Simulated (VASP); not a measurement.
Given:

```
CELL_PARAMETERS angstrom
      0.00000     2.63174     2.60014
      2.72551     0.00000     2.60014
      2.72551     2.63174     0.00000
ATOMIC_POSITIONS crystal
  K  0.00000 0.00000 0.00000
  F  0.48535 0.51465 0.51465
```

These are PBE GGA, VASP's PBE PAW potentials (set 64) (plane waves; VASP 6.6.1) values and carry that method's errors. Run with 520 eV cut-off, 8×8×8 Γ-centred mesh, Gaussian smearing of 0.050 eV, potentials K_sv F.

Give the stress tensor in GPa (positive for a compressed cell).

```
1.01  0.00  0.00
0.00  2.84  0.00
0.00  0.00  3.77
```
The pressure is its mean diagonal, 2.54 GPa.

The compound is KF in the rock salt structure. The cell was not relaxed at this level, atoms are displaced from their ideal sites.
